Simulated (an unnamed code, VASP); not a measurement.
# HfO2: VASP beside the unnamed code, part 2 of 3

Aim: how closely do two programs agree when they are given the same cell, functional and k mesh? The cell is taken from a series of runs on this material, whose earlier steps may have relaxed, scaled, displaced or heated it; both programs get it as it stands.

VASP 6.6.1 and the unnamed code.

So far: The starting structure; the unnamed code: zone-centre phonons, PBE, pair 1.

### Step 3. VASP: zone-centre phonons, PBE, pair 1

Level of this step: PBE; plane waves and PAW (Hf_pv, O) (VASP).

The same cell, functional and mesh now go to VASP, with its own data sets.

Lines of VASP's logs that name or quote its potential files are left out.

File INCAR:

```
SYSTEM = HfO2
PREC = Accurate
ENCUT = 600
EDIFF = 1E-08
NELM = 120
ISMEAR = 0
SIGMA = 0.01
LREAL = .FALSE.
ALGO = Normal
GGA = PE
NBANDS = 17
LASPH = .TRUE.
LORBIT = 11
LWAVE = .FALSE.
LCHARG = .FALSE.
ISIF = 2
IBRION = 8
GGA_COMPAT = .FALSE.
EFERMI = MIDGAP
NELMDL = -8
KPAR = 2
```

File POSCAR:

```
HfO2
1.0
    3.1548117801      0.0000000000      0.0000000000
   -1.5774058900      2.7321471457      0.0000000000
    0.0000000000      0.0000000000     28.3080000000
Hf O
1 2
Direct
    0.0000000000      0.0000000000      0.3532570298
    0.3333333333      0.6666666667      0.3891520554
    0.6666666667      0.3333333333      0.3173620042
```

File KPOINTS:

```
Automatic mesh
0
Gamma
9 9 1
0 0 0
```

PAW data sets: Hf_pv and O (PBE family, release 64).

Run with:

```console
$ mpirun -np 2 vasp_std
```

Numbers of over 12 decimals in the logs are rounded to 6 here.

The log of the run:

```text
[banner, memory and clock lines left out]
running    2 mpi-ranks, on    1 nodes
 distrk:  each k-point on    1 cores,    2 groups
 distr:  one band on    1 cores,    1 groups

 POSCAR found type information on POSCAR HfO
 POSCAR found :  2 types and       3 ions
 LDA part: xc-table for (Slater+PW92), standard interpolation
 POSCAR, INCAR and KPOINTS ok, starting setup
 FFT: planning ... GRIDC
 FFT: planning ... GRID_SOFT
 FFT: planning ... GRID
 WAVECAR not read
 entering main loop
       N       E                     dE             d eps       ncg     rms          rms(c)
DAV:   1     0.155994693116E+03    0.15599E+03   -0.10835E+04   504   0.107E+03
DAV:   2    -0.131216568392E+02   -0.16912E+03   -0.16186E+03   573   0.226E+02
DAV:   3    -0.346669167261E+02   -0.21545E+02   -0.21490E+02   503   0.857E+01
DAV:   4    -0.349876032613E+02   -0.32069E+00   -0.32010E+00   622   0.121E+01
DAV:   5    -0.349917685857E+02   -0.41653E-02   -0.41639E-02   536   0.127E+00
DAV:   6    -0.349918797738E+02   -0.11119E-03   -0.11117E-03   607   0.205E-01
DAV:   7    -0.349918836134E+02   -0.38396E-05   -0.38396E-05   543   0.355E-02
DAV:   8    -0.349918837644E+02   -0.15097E-06   -0.15096E-06   616   0.704E-03    0.605E+01
DAV:   9    -0.299545922615E+02    0.50373E+01   -0.28494E+01   456   0.347E+01    0.512E+01
DAV:  10    -0.298531524609E+02    0.10144E+00   -0.24724E+00   527   0.119E+01    0.170E+01
DAV:  11    -0.297614630911E+02    0.91689E-01   -0.54940E-01   607   0.460E+00    0.179E+00
DAV:  12    -0.297560317779E+02    0.54313E-02   -0.22366E-02   581   0.125E+00    0.194E+00
DAV:  13    -0.297550202608E+02    0.10115E-02   -0.31437E-03   607   0.399E-01    0.492E-01
DAV:  14    -0.297552212462E+02   -0.20099E-03   -0.62976E-04   478   0.185E-01    0.397E-01
[...]
DAV:  22    -0.297560966797E+02   -0.11004E-04   -0.17240E-07   619   0.168E-03    0.118E-03
DAV:  23    -0.297561127411E+02   -0.16061E-04   -0.47472E-07   497   0.213E-03    0.193E-03
DAV:  24    -0.297561166450E+02   -0.39039E-05   -0.87097E-08   538   0.802E-04    0.447E-04
DAV:  25    -0.297561183918E+02   -0.17468E-05   -0.62074E-09   475   0.347E-04    0.918E-05
DAV:  26    -0.297561188865E+02   -0.49466E-06   -0.13972E-09   380   0.156E-04    0.172E-04
DAV:  27    -0.297561190851E+02   -0.19859E-06   -0.12260E-09   392   0.143E-04    0.151E-04
DAV:  28    -0.297561191129E+02   -0.27868E-07    0.23669E-11   459   0.576E-05    0.517E-05
DAV:  29    -0.297561191217E+02   -0.87734E-08    0.14146E-10   336   0.399E-05
   1 F= -.29756119E+02 E0= -.29756119E+02  d E =0.000000E+00
 Linear response reoptimize wavefunctions to high precision
DAV:   1    -0.297561191279E+02   -0.61873E-08    0.18465E-10   412   0.209E-05
DAV:   2    -0.297561191278E+02    0.52751E-10    0.19004E-10   446   0.446E-06
 Linear response DOF=           4
 Linear response progress:
  Degree of freedom:   1/  4
       N       E                     dE             d eps       ncg     rms          rms(c)
RMM:   1    -0.220447149495E+00   -0.22045E+00    0.26773E+00  1059   0.100E+01
RMM:   2    -0.214767288635E+00    0.56799E-02   -0.30410E-02  1359   0.117E+00    0.981E-01
RMM:   3    -0.213953393914E+00    0.81389E-03   -0.10899E-03  1517   0.182E-01    0.535E-01
RMM:   4    -0.213219471676E+00    0.73392E-03   -0.18471E-04  1696   0.892E-02    0.219E-01
RMM:   5    -0.212838794761E+00    0.38068E-03   -0.23774E-05  1703   0.383E-02    0.162E-02
RMM:   6    -0.212851232861E+00   -0.12438E-04   -0.36836E-06  1771   0.118E-02    0.191E-02
RMM:   7    -0.212851095633E+00    0.13723E-06    0.69267E-07  1910   0.426E-03    0.138E-02
RMM:   8    -0.212841518822E+00    0.95768E-05   -0.13035E-06  1796   0.225E-03    0.165E-03
RMM:   9    -0.212840274873E+00    0.12439E-05   -0.75204E-07  1931   0.892E-04    0.312E-04
RMM:  10    -0.212840525945E+00   -0.25107E-06   -0.19280E-07  1830   0.502E-04    0.207E-04
RMM:  11    -0.212840643379E+00   -0.11743E-06   -0.55548E-07  1893   0.417E-04    0.773E-05
RMM:  12    -0.212840681170E+00   -0.37791E-07   -0.35318E-07  1875   0.369E-04    0.430E-05
RMM:  13    -0.212840704863E+00   -0.23693E-07   -0.34564E-07  1790   0.355E-04    0.190E-05
RMM:  14    -0.212840706273E+00   -0.14101E-08   -0.38525E-07  1684   0.348E-04    0.106E-05
RMM:  15    -0.212840709155E+00   -0.28816E-08   -0.23824E-07  1614   0.343E-04    0.824E-06
RMM:  16    -0.212840713104E+00   -0.39489E-08   -0.21927E-07  1618   0.341E-04    0.567E-07
RMM:  17    -0.212840712996E+00    0.10795E-09   -0.12151E-07  1569   0.339E-04    0.183E-06
RMM:  18    -0.212840714771E+00   -0.17750E-08   -0.14315E-07  1556   0.339E-04    0.381E-07
RMM:  19    -0.212840714895E+00   -0.12469E-09   -0.97043E-08  1543   0.338E-04    0.309E-07
 first order change of Fermi-energy   0.40414E-03
 force on displaced ion       1 direction 1 :  -9.003   0.000   0.000
 Linear response progress:
  Degree of freedom:   2/  4
       N       E                     dE             d eps       ncg     rms          rms(c)
RMM:   1    -0.316163063872E+00   -0.31616E+00    0.22665E+00   538   0.979E+00
RMM:   2    -0.309483790260E+00    0.66793E-02   -0.36466E-02   664   0.134E+00    0.450E-01
RMM:   3    -0.307454686790E+00    0.20291E-02   -0.21334E-03   744   0.245E-01    0.279E-01
RMM:   4    -0.306298136533E+00    0.11566E-02   -0.91428E-04   821   0.182E-01    0.167E-01
RMM:   5    -0.305797037285E+00    0.50110E-03   -0.65623E-04   849   0.122E-01    0.410E-02
RMM:   6    -0.305835669905E+00   -0.38633E-04   -0.42274E-05   812   0.355E-02    0.256E-02
RMM:   7    -0.305868549866E+00   -0.32880E-04   -0.44833E-06   851   0.127E-02    0.191E-02
RMM:   8    -0.305893862872E+00   -0.25313E-04   -0.87386E-06   776   0.121E-02    0.327E-03
RMM:   9    -0.305883885956E+00    0.99769E-05   -0.87516E-06   807   0.115E-02    0.548E-03
RMM:  10    -0.305891881076E+00   -0.79951E-05   -0.40345E-06   804   0.721E-03    0.335E-03
RMM:  11    -0.305892881292E+00   -0.10002E-05   -0.77945E-06   804   0.438E-03    0.186E-03
RMM:  12    -0.305894945667E+00   -0.20644E-05   -0.44278E-06   800   0.270E-03    0.282E-04
RMM:  13    -0.305894769736E+00    0.17593E-06   -0.23237E-06   824   0.122E-03    0.233E-04
RMM:  14    -0.305894584953E+00    0.18478E-06   -0.24725E-06   805   0.927E-04    0.150E-04
[...]
RMM:  19    -0.305894912970E+00   -0.99731E-08   -0.13269E-06   820   0.419E-04    0.483E-06
RMM:  20    -0.305894916922E+00   -0.39526E-08   -0.14539E-06   833   0.390E-04    0.149E-06
RMM:  21    -0.305894918145E+00   -0.12229E-08   -0.10999E-06   815   0.385E-04    0.114E-06
RMM:  22    -0.305894923008E+00   -0.48624E-08   -0.14087E-06   804   0.380E-04    0.149E-06
RMM:  23    -0.305894921447E+00    0.15609E-08   -0.13292E-06   804   0.379E-04    0.312E-07
RMM:  24    -0.305894920193E+00    0.12539E-08   -0.14329E-06   804   0.379E-04    0.103E-06
RMM:  25    -0.305894921145E+00   -0.95238E-09   -0.14163E-06   770   0.378E-04    0.501E-07
RMM:  26    -0.305894922278E+00   -0.11326E-08   -0.14615E-06   795   0.378E-04    0.801E-08
 first order change of Fermi-energy   0.13333E-03
 force on displaced ion       1 direction 3 :   0.000  -0.000 -30.310
 Linear response progress:
  Degree of freedom:   3/  4
       N       E                     dE             d eps       ncg     rms          rms(c)
RMM:   1    -0.365048006703E+00   -0.36505E+00    0.31121E-01  3268   0.392E+00
RMM:   2    -0.359868891633E+00    0.51791E-02   -0.10245E-02  2370   0.664E-01    0.905E-01
RMM:   3    -0.361276219962E+00   -0.14073E-02   -0.93780E-04  2253   0.194E-01    0.536E-01
RMM:   4    -0.363736638700E+00   -0.24604E-02   -0.81600E-04  2244   0.196E-01    0.399E-02
RMM:   5    -0.363493225540E+00    0.24341E-03   -0.48964E-05  2399   0.387E-02    0.324E-02
RMM:   6    -0.363386870545E+00    0.10635E-03   -0.39921E-06  2478   0.132E-02    0.239E-02
RMM:   7    -0.363373502696E+00    0.13368E-04   -0.54021E-07  2409   0.460E-03    0.112E-02
RMM:   8    -0.363361939267E+00    0.11563E-04   -0.13916E-07  2516   0.200E-03    0.325E-03
RMM:   9    -0.363366561615E+00   -0.46223E-05   -0.76114E-08  2673   0.890E-04    0.130E-03
RMM:  10    -0.363366896727E+00   -0.33511E-06   -0.27714E-08  2627   0.585E-04    0.381E-04
RMM:  11    -0.363366580461E+00    0.31627E-06    0.96337E-08  2668   0.360E-04    0.102E-04
RMM:  12    -0.363366678133E+00   -0.97673E-07    0.96812E-08  2680   0.323E-04    0.940E-06
RMM:  13    -0.363366708335E+00   -0.30202E-07   -0.32203E-08  2823   0.308E-04    0.945E-06
RMM:  14    -0.363366689098E+00    0.19237E-07   -0.31920E-08  2596   0.304E-04    0.224E-06
RMM:  15    -0.363366691762E+00   -0.26639E-08   -0.10120E-07  2504   0.302E-04    0.696E-07
RMM:  16    -0.363366690677E+00    0.10842E-08   -0.10874E-07  2374   0.302E-04    0.124E-06
RMM:  17    -0.363366692131E+00   -0.14538E-08   -0.11483E-07  2350   0.302E-04    0.306E-07
RMM:  18    -0.363366691930E+00    0.20100E-09   -0.15232E-07  2360   0.301E-04    0.284E-07
RMM:  19    -0.363366691966E+00   -0.35817E-10   -0.12603E-07  2395   0.301E-04    0.300E-07
RMM:  20    -0.363366692010E+00   -0.43609E-10   -0.12667E-07  2404   0.301E-04    0.216E-07
RMM:  21    -0.363366691999E+00    0.10727E-10   -0.12779E-07  2433   0.301E-04    0.189E-07
RMM:  22    -0.363366691786E+00    0.21253E-09   -0.12562E-07  2472   0.301E-04    0.110E-07
RMM:  23    -0.363366691767E+00    0.19055E-10   -0.13192E-07  2467   0.301E-04    0.855E-08
 first order change of Fermi-energy  -0.84650E-04
 force on displaced ion       2 direction 1 : -10.199   0.003   0.004
 Linear response progress:
  Degree of freedom:   4/  4
       N       E                     dE             d eps       ncg     rms          rms(c)
RMM:   1    -0.401866854864E+00   -0.40187E+00    0.29937E-01   943   0.379E+00
RMM:   2    -0.396720415234E+00    0.51464E-02   -0.82817E-03   663   0.592E-01    0.800E-01
RMM:   3    -0.397345534292E+00   -0.62512E-03   -0.14764E-03   707   0.220E-01    0.502E-01
RMM:   4    -0.398986280731E+00   -0.16407E-02   -0.15051E-03   684   0.229E-01    0.551E-02
RMM:   5    -0.398482019863E+00    0.50426E-03   -0.10741E-04   696   0.546E-02    0.298E-02
RMM:   6    -0.398128502406E+00    0.35352E-03   -0.13982E-05   707   0.264E-02    0.115E-02
RMM:   7    -0.398115589712E+00    0.12913E-04   -0.18669E-06   730   0.668E-03    0.741E-03
RMM:   8    -0.398059205048E+00    0.56385E-04   -0.39117E-06   715   0.746E-03    0.270E-03
RMM:   9    -0.398054498427E+00    0.47066E-05   -0.22961E-07   724   0.180E-03    0.168E-03
RMM:  10    -0.398030015586E+00    0.24483E-04   -0.25266E-06   751   0.490E-03    0.571E-04
RMM:  11    -0.398020019711E+00    0.99959E-05   -0.37672E-07   758   0.181E-03    0.374E-04
RMM:  12    -0.398007840372E+00    0.12179E-04   -0.34037E-07   788   0.176E-03    0.240E-04
RMM:  13    -0.398004832426E+00    0.30079E-05   -0.72551E-07   811   0.128E-03    0.416E-04
RMM:  14    -0.398004029533E+00    0.80289E-06   -0.41442E-07   796   0.459E-04    0.174E-04
RMM:  15    -0.398003576583E+00    0.45295E-06   -0.24178E-07   814   0.563E-04    0.705E-05
RMM:  16    -0.398002828926E+00    0.74766E-06    0.10296E-07   798   0.396E-04    0.550E-05
RMM:  17    -0.398002644106E+00    0.18482E-06    0.18181E-07   797   0.346E-04    0.375E-05
RMM:  18    -0.398002550170E+00    0.93936E-07   -0.20456E-08   794   0.312E-04    0.796E-06
RMM:  19    -0.398002451119E+00    0.99051E-07   -0.48834E-08   805   0.277E-04    0.993E-06
RMM:  20    -0.398002452405E+00   -0.12862E-08   -0.38719E-08   791   0.273E-04    0.371E-06
 first order change of Fermi-energy  -0.32692E+01
 force on displaced ion       2 direction 3 :  -0.000   0.000 -16.918
 Linear response finished
```

OUTCAR, selected parts (step 3):

```text
ion  position               nearest neighbor table
   1  0.000  0.000  0.353-   2 2.09   3 2.09   2 2.09   3 2.09   3 2.09   2 2.09
   2  0.333  0.667  0.389-   1 2.09   1 2.09   1 2.09
   3  0.667  0.333  0.317-   1 2.09   1 2.09   1 2.09

  LATTYP: Found a hexagonal cell.
 ALAT       =     3.1548117801
 C/A-ratio  =     8.9729600284

 Subroutine GETGRP returns: Found 12 space group operations
 (whereof  6 operations were pure point group operations)

The static configuration has the point symmetry C_3v.
 The point group associated with its full space group is D_3d.

 Found     12 irreducible k-points:

   k-points           NKPTS =     12   k-points in BZ     NKDIM =     12   number of bands    NBANDS=     17

   dimension x,y,z NGX =    28 NGY =   28 NGZ =  240
   dimension x,y,z NGXF=    56 NGYF=   56 NGZF=  480

   ENCUT  =  600.0 eV  44.10 Ry    6.64 a.u.   6.30  6.30 56.54*2*pi/ulx,y,z

   NELECT =      22.0000    total number of electrons

 k-points in reciprocal lattice and weights: Automatic mesh
   0.00000000  0.00000000  0.00000000       0.012
   0.11111111  0.00000000  0.00000000       0.074
   0.22222222  0.00000000  0.00000000       0.074
   0.33333333  0.00000000  0.00000000       0.074
   0.44444444  0.00000000  0.00000000       0.074
   0.11111111  0.11111111  0.00000000       0.074
   0.22222222  0.11111111  0.00000000       0.148
   0.33333333  0.11111111  0.00000000       0.148
   0.44444444  0.11111111  0.00000000       0.074
   0.22222222  0.22222222  0.00000000       0.074
   0.33333333  0.22222222  0.00000000       0.148
   0.33333333  0.33333333  0.00000000       0.025

 average (electrostatic) potential at core
       1 -46.9597       2 -79.7528       3 -79.7528

  Total        2.7752285      2.7752285     -0.5573176      0.0000000      0.0000000     -0.0000000
  in kB       18.2231146     18.2231146     -3.6595411      0.0000000      0.0000000     -0.0000000
  external PRESSURE =      10.9288961 kB  Pullay stress =       0.0000000 kB

  energy-cutoff  :      600.00
  volume of cell :      244.00
      direct lattice vectors                 reciprocal lattice vectors
     3.154811780  0.000000000  0.000000000     0.316976121  0.183006249  0.000000000
    -1.577405890  2.732147146  0.000000000     0.000000000  0.366012497  0.000000000
     0.000000000  0.000000000 28.308000000     0.000000000  0.000000000  0.035325703

 POSITION                                       TOTAL-FORCE (eV/Angst)
 -----------------------------------------------------------------------------------
      0.00000      0.00000     10.00000        -0.000000     -0.000000      0.000000
     -0.00000      1.82143     11.01612         0.000000      0.000000     -0.231242
      1.57741      0.91072      8.98388        -0.000000     -0.000000      0.231242
 -----------------------------------------------------------------------------------
    total drift:                                0.000000     -0.000000      0.000005

 Eigenvectors and eigenvalues of the dynamical matrix
 ----------------------------------------------------

   1 f  =   16.891283 THz   106.131059 2PiTHz  563.432541 cm-1    69.856701 meV
             X         Y         Z           dx          dy          dz
      0.000000  0.000000 10.000000     0.000000    0.000000    0.000000
     -0.000000  1.821431 11.016116     0.000000   -0.000000   -0.707107
      1.577406  0.910716  8.983884    -0.000000    0.000000    0.707107

   2 f  =   16.523928 THz   103.822900 2PiTHz  551.178901 cm-1    68.337443 meV
             X         Y         Z           dx          dy          dz
      0.000000  0.000000 10.000000     0.000000    0.000000    0.389876
     -0.000000  1.821431 11.016116     0.000000   -0.000000   -0.651152
      1.577406  0.910716  8.983884    -0.000000    0.000000   -0.651152

   3 f  =   15.583201 THz    97.912140 2PiTHz  519.799638 cm-1    64.446912 meV
             X         Y         Z           dx          dy          dz
      0.000000  0.000000 10.000000     0.000000   -0.000000   -0.000000
     -0.000000  1.821431 11.016116     0.601520    0.371717    0.000000
      1.577406  0.910716  8.983884    -0.601520   -0.371717    0.000000

   4 f  =   15.583201 THz    97.912140 2PiTHz  519.799638 cm-1    64.446912 meV
             X         Y         Z           dx          dy          dz
      0.000000  0.000000 10.000000     0.000000   -0.000000    0.000000
     -0.000000  1.821431 11.016116    -0.371717    0.601520   -0.000000
      1.577406  0.910716  8.983884     0.371717   -0.601520   -0.000000

   5 f  =    9.004156 THz    56.574780 2PiTHz  300.346313 cm-1    37.238180 meV
             X         Y         Z           dx          dy          dz
      0.000000  0.000000 10.000000    -0.331709   -0.204981   -0.000000
     -0.000000  1.821431 11.016116     0.553908    0.342289   -0.000000
      1.577406  0.910716  8.983884     0.553908    0.342289   -0.000000

   6 f  =    9.004156 THz    56.574780 2PiTHz  300.346313 cm-1    37.238180 meV
             X         Y         Z           dx          dy          dz
      0.000000  0.000000 10.000000    -0.204981    0.331709    0.000000
     -0.000000  1.821431 11.016116     0.342289   -0.553908    0.000000
      1.577406  0.910716  8.983884     0.342289   -0.553908    0.000000

   7 f/i=    0.000276 THz     0.001733 2PiTHz    0.009200 cm-1     0.001141 meV
             X         Y         Z           dx          dy          dz
      0.000000  0.000000 10.000000    -0.824659    0.409742   -0.000000
     -0.000000  1.821431 11.016116    -0.246925    0.122688   -0.000000
      1.577406  0.910716  8.983884    -0.246925    0.122688   -0.000000

   8 f/i=    0.000276 THz     0.001733 2PiTHz    0.009200 cm-1     0.001141 meV
             X         Y         Z           dx          dy          dz
      0.000000  0.000000 10.000000     0.409742    0.824659   -0.000000
     -0.000000  1.821431 11.016116     0.122688    0.246925   -0.000000
      1.577406  0.910716  8.983884     0.122688    0.246925   -0.000000

   9 f/i=    0.000526 THz     0.003305 2PiTHz    0.017543 cm-1     0.002175 meV
             X         Y         Z           dx          dy          dz
      0.000000  0.000000 10.000000     0.000000    0.000000    0.920867
     -0.000000  1.821431 11.016116     0.000000    0.000000    0.275684
      1.577406  0.910716  8.983884     0.000000    0.000000    0.275684

 ELASTIC MODULI CONTR FROM IONIC RELAXATION (kBar)
 Direction    XX          YY          ZZ          XY          YZ          ZX
 --------------------------------------------------------------------------------
 XX        -159.3713   -105.0347   -185.0043     -0.0000     73.0951      0.0000
 YY        -105.0347   -159.3713   -185.0043     -0.0000    -73.0951     -0.0000
 ZZ        -185.0043   -185.0043   -258.8942     -0.0000     -0.0000      0.0000
 XY          -0.0000     -0.0000     -0.0000    -27.1683     -0.0000     79.3376
 YZ          73.0951    -73.0951     -0.0000     -0.0000   -196.6592     -0.0000
 ZX           0.0000     -0.0000      0.0000     79.3376     -0.0000   -231.6836
 --------------------------------------------------------------------------------
```

### Step 4. Comparison

Known differences besides the potentials themselves: fixed occupations in the unnamed code, narrow Gaussian smearing in VASP; the unnamed code cuts the interaction across the vacuum, VASP repeats the sheet without a dipole correction; the data sets hold 38 valence electrons in the unnamed code (on its PAW soft_1 files) and 22 in VASP; the cutoff is 420 eV in the unnamed code and 600 eV in VASP. Total energies have different zeros and are not compared.

Both answers:

```
                  quantity  unnamed  VASP  difference
optical mode 1 to 2 (cm⁻¹)   300.1  300.3     -0.08 %
optical mode 3 to 4 (cm⁻¹)   522.4  519.8     +0.49 %
     optical mode 5 (cm⁻¹)   555.9  551.2     +0.86 %
     optical mode 6 (cm⁻¹)   565.1  563.4     +0.30 %
```

Modes are paired by rising frequency, not by their patterns, so a pair may set unlike modes beside each other; they are those without the splitting of longitudinal modes. Where the cell holds vacuum, a pressure given here is an average over it and none of the material.

[end of part 2 of 3]

[Lines on the potential files, build, host, timing and source positions are cut from VASP's logs without a mark.]

[Logs are printed without paths, hosts, clocks, repeated set-up lines and the standing remarks that a program may print on its own settings, such as how far it seeks lower states.]

[Hosts, paths, dates, database ids (printed as entryN), source tags and the programs' standing remarks are cut or masked in the printed files.]

[VASP runs that did not converge can be left out without a line of their own.]
